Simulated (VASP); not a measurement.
Given:

```yaml
crystal:
  lattice:
    - [2.30232, -3.98774, 0.00000]
    - [2.30232, 3.98774, 0.00000]
    - [0.00000, 0.00000, 7.13843]
  atoms:
    - { symbol: Pb, position: [0.00000, 0.00000, 0.00000] }
    - { symbol: I, position: [0.33333, 0.66667, 0.26137] }
    - { symbol: I, position: [0.66667, 0.33333, 0.73863] }
```

Method: SCAN meta-GGA, VASP's PBE PAW potentials (set 64) (plane waves; VASP). Settings: 520 eV cut-off, 6×6×4 Γ-centred mesh, tetrahedra with Blöchl corrections, potentials Pb_d I.

Unless said otherwise, spin-orbit coupling is left out, though it shifts the bands of the heavy elements here.

**Question.** Estimate the energy per atom (σ→0), band gap (over mesh and band path) with the smallest direct gap where there is one.

**Answer.** 
The band gap (over mesh and band path) comes out as 2.54 eV. The smallest direct gap (over mesh and band path) is 2.54 eV and the energy per atom (σ→0) is -50.367 eV/atom.

The absolute energy has meaning only against runs of the same code, potentials and settings.

The compound is PbI2 in the 1T layered structure. It was relaxed first.
